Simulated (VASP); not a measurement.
# SiGe (P1) in VASP: a series of runs, part 2 of 2

VASP 6.6.1. Earlier steps stand in the parts before.

### Step 3. Single point, r2SCAN

This run uses another cell than the first one, of 21.44 Å³/atom.

POSCAR

```
SiGe
1.0
    7.8296440000      0.0000000000      0.0000000000
   -3.9148220000      6.7806700000      0.0000000000
    0.0000000000      0.0000000000      6.4616500000
Ge Si
8 8
Direct
    0.1581524514      0.3344732895     -0.0065800531
    0.3320772145      0.1667588896      0.5089686071
    0.1626390092      0.8303962588     -0.0008887823
    0.3334617585      0.6644442216      0.4966372366
    0.6678876380      0.3428529924      0.0063294979
    0.8392513224      0.1680929761      0.5022709370
    0.6737575061      0.8271128074     -0.0049776760
    0.8345434150      0.6664042049      0.4876802365
    0.1686296523      0.3233953282      0.3694773007
    0.3375818414      0.1742333722      0.8845531714
    0.1790553907      0.8334629174      0.3598327053
    0.3360066242      0.6726119985      0.8734691604
    0.6729346987      0.3364127734      0.3827096794
    0.8301436982      0.1670463243      0.8843168541
    0.6588466822      0.8185559834      0.3760129379
    0.8269110904      0.6643595692      0.8580232603
```

INCAR.step1

```
SYSTEM = SiGe
PREC     = Accurate       ! precision mode
ENCUT    = 520            ! plane-wave cutoff, eV
ISMEAR   = -1             ! smearing method
SIGMA    = 0.026          ! smearing width, eV
LREAL    = Auto         
LASPH    = .TRUE.         ! aspherical terms in the spheres
NELM     = 80             ! most SCF steps
NBANDS   = 86             ! bands
GGA      = PE             ! functional
ALGO     = Normal         ! electronic algorithm
EDIFF    = 1E-4           ! SCF threshold, eV
LWAVE    = .TRUE.         ! write WAVECAR
LCHARG   = .FALSE.        ! write CHGCAR
```

INCAR.step2

```
SYSTEM = SiGe
PREC     = Accurate       ! precision mode
ENCUT    = 520            ! plane-wave cutoff, eV
EDIFF    = 1E-6           ! SCF threshold, eV
ISMEAR   = -1             ! smearing method
SIGMA    = 0.026          ! smearing width, eV
LREAL    = Auto         
LASPH    = .TRUE.         ! aspherical terms in the spheres
NELM     = 80             ! most SCF steps
ALGO     = Normal         ! electronic algorithm
ISIF     = 2              ! what is computed and relaxed
LWAVE    = .FALSE.        ! write WAVECAR
LCHARG   = .FALSE.        ! write CHGCAR
METAGGA  = R2SCAN         ! meta-GGA
LMIXTAU  = .TRUE.       
NBANDS   = 86             ! bands
ISTART   = 1
```

KPOINTS

```
Automatic mesh
0
G
  3 3 2
  0 0 0
```

Potentials or basis: VASP PAW PBE potentials, release 64 (Ge_d, Si).

Command:

```sh
cat potpaw_PBE.64/Ge_d/POTCAR potpaw_PBE.64/Si/POTCAR > POTCAR
cp INCAR.step1 INCAR
mpirun -np 1 vasp_std > vasp.out
cp INCAR.step2 INCAR
mpirun -np 1 vasp_std > vasp.out
```

OUTCAR:

```text
SYSTEM = SiGe
   PREC = Accurate
   ENCUT = 520
   EDIFF = 1E-6
   ISMEAR = -1
   LREAL = Auto
   LASPH = .TRUE.
   NELM = 80
   ISIF = 2
   METAGGA = R2SCAN
   ISTART = 1

 ion  position               nearest neighbor table
   1  0.158  0.334  0.993-  14 2.33  10 2.41  12 2.42   9 2.43
   2  0.332  0.167  0.509-   9 2.35  10 2.43  13 2.45  11 2.46
   3  0.163  0.830  0.999-  11 2.33  12 2.39  10 2.45  16 2.45
   4  0.333  0.664  0.497-  15 2.34  11 2.37  12 2.44   9 2.45
   5  0.668  0.343  0.006-  10 2.37  16 2.38  14 2.42  13 2.43
   6  0.839  0.168  0.502-   9 2.39  13 2.40  14 2.47  15 2.51
[... 8 lines left out ...]
  15  0.659  0.819  0.376-   8 2.34   4 2.34   7 2.46   6 2.51
  16  0.827  0.664  0.858-   7 2.32   5 2.38   8 2.39   3 2.45

  LATTYP: Found a hexagonal cell.
 ALAT       =     7.8296440000
 C/A-ratio  =     0.8252801788

  Lattice vectors:

 A1 = (   7.8296440000,   0.0000000000,   0.0000000000)
 A2 = (  -3.9148220000,   6.7806700000,   0.0000000000)
 A3 = (   0.0000000000,   0.0000000000,   6.4616500000)

Analysis of symmetry for initial positions (statically):
=====================================================================
 Subroutine PRICEL returns:
 Original cell was already a primitive cell.

 Routine SETGRP: Setting up the symmetry group for a
 hexagonal supercell.

 Subroutine GETGRP returns: Found  1 space group operations
 (whereof  1 operations were pure point group operations)
 out of a pool of 24 trial point group operations.

The static configuration has the point symmetry C_1 .

Analysis of symmetry for dynamics (positions and initial velocities):
=====================================================================
 Subroutine PRICEL returns:
 Original cell was already a primitive cell.

 Routine SETGRP: Setting up the symmetry group for a
 hexagonal supercell.

 Subroutine GETGRP returns: Found  1 space group operations
[... 139 lines left out ...]
  Thomas-Fermi vector in A             =   2.360797
   LORBIT       =      0    0 simple, 1 ext, 2 COOP (PROOUT), +10 PAW based schemes
   METAGGA = R2SCAN    functional components
   LHFCALC =     F    Hartree Fock is set to
   AEXX    =    0.0000 exact exchange contribution
   IVDW    =     0    specifies the selected vdW correction
   LEPSILON=     F    determine dielectric tensor
   LRPA    =     F    only Hartree local field effects (RPA)
 non-spin polarized calculation
  energy-cutoff  :      520.00
  volume of cell :      343.05
 maximum number of plane-waves:      9324
 NGX is ok and might be reduce to    60
   NGX = 29   NGY = 29   NGZ = 25

 number of electron     144.0000005 magnetization

 Free energy of the ion-electron system (eV)
  ---------------------------------------------------
  ext. energy  EPLUGINS =         0.00000000
  ---------------------------------------------------
  free energy    TOTEN  =      -180.25850315 eV

  energy without entropy =     -180.25848826  energy(sigma->0) =     -180.25849570

 E-fermi :   5.7528     XC(G=0): -10.3441

 val. band max:        5.5396125521   @ k =   0.0000   0.0000   0.0000
 cond. band min:       5.9687067902   @ k =   0.0000   0.0000   0.0000
 fundamental gap:      0.4290942381
 Fermi energy:         5.7527563788

 k-point     1 :       0.0000    0.0000    0.0000
  band No.  band energies     occupation
      1     -19.8628      2.00000
      2     -19.8583      2.00000
      3     -19.8551      2.00000
      4     -19.8517      2.00000
      5     -19.8504      2.00000
      6     -19.8477      2.00000
[... 859 lines left out ...]
     83       8.8903      0.00000
     84       8.9295      0.00000
 [bands above 84 left out]

------------------------ aborting loop because EDIFF is reached ----------------------------------------

  FORCE on cell =-STRESS in cart. coord.  units (eV):
  Direction    XX          YY          ZZ          XY          YZ          ZX
  --------------------------------------------------------------------------------------
  -------------------------------------------------------------------------------------
  Total        1.0923755     -1.8242884     -1.5301569     -1.0051854     -0.3233702      0.6231754
  in kB        5.1018123     -8.5201260     -7.1464192     -4.6946010     -1.5102630      2.9104680
  external PRESSURE =      -3.5215776 kB  Pullay stress =       0.0000000 kB

 VOLUME and BASIS-vectors are now :
 -----------------------------------------------------------------------------
  energy-cutoff  :      520.00
  volume of cell :      343.05
      direct lattice vectors                 reciprocal lattice vectors
     7.829644000  0.000000000  0.000000000     0.127719728  0.073739026  0.000000000
    -3.914822000  6.780670000  0.000000000     0.000000000  0.147478052  0.000000000
     0.000000000  0.000000000  6.461650000     0.000000000  0.000000000  0.154759233

 POSITION                                       TOTAL-FORCE (eV/Angst)
 -----------------------------------------------------------------------------------
     -0.07113      2.26795      6.41913         0.737688      0.324222      0.367417
      1.94722      1.13074      3.28878         0.814740     -0.329824     -0.270217
     -1.97745      5.63064      6.45591        -0.149219      0.407247     -0.840543
      0.00971      4.50538      3.20910        -0.109103     -0.749231      0.210077
      3.88711      2.32477      0.04090         0.267205     -0.375836      0.082169
      5.91299      1.13978      3.24550        -0.101200     -0.668515      0.093292
[... 8 lines left out ...]
      1.95403      5.55036      2.42966         0.116860      1.218385     -0.478365
      3.87357      4.50480      5.54425         1.003799      0.065505      0.258741
 -----------------------------------------------------------------------------------
    total drift:                               -0.010148     -0.001811     -0.015470

  FREE ENERGIE OF THE ION-ELECTRON SYSTEM (eV)
  ---------------------------------------------------
  free  energy   TOTEN  =      -180.2585031529 eV

  energy  without entropy=     -180.2584882551  energy(sigma->0) =     -180.25849570
```

Run time: 12 min. Hardware: 1 thread of AMD EPYC 9R45 (Zen 5), shared host; peak memory 0.53 GiB.

Results:

```
Free energy            : -180.2585 eV
Pressure               : -0.4 GPa
Largest force          : 1.400 eV/Å
Band gap on the k mesh : 0.43 eV
```

Forces on the atoms (eV/Å):
```
Ge   0.738  0.324  0.367
Ge   0.815 -0.330 -0.270
Ge  -0.149  0.407 -0.841
Ge  -0.109 -0.749  0.210
Ge   0.267 -0.376  0.082
Ge  -0.101 -0.669  0.093
Ge  -1.017  0.461  0.537
Ge   0.803  0.320  0.213
Si  -0.488  0.700  0.052
Si  -0.402 -0.564 -0.270
Si  -0.839  0.214  1.100
Si   0.124 -0.207 -0.135
Si  -0.366 -0.548 -0.270
Si  -0.395 -0.269 -0.649
Si   0.117  1.218 -0.478
Si   1.004  0.066  0.259
```

Caveat: the k points lie up to 0.49 Å⁻¹ apart; the atoms stand as in a frame of molecular dynamics; the structure was generated, so it needn't be the stable form of SiGe; semilocal functionals underestimate gaps, and a narrow one can read as zero; the PAW data sets were made with another functional, which shifts forces and pressure a little. A k mesh can miss the band edges.
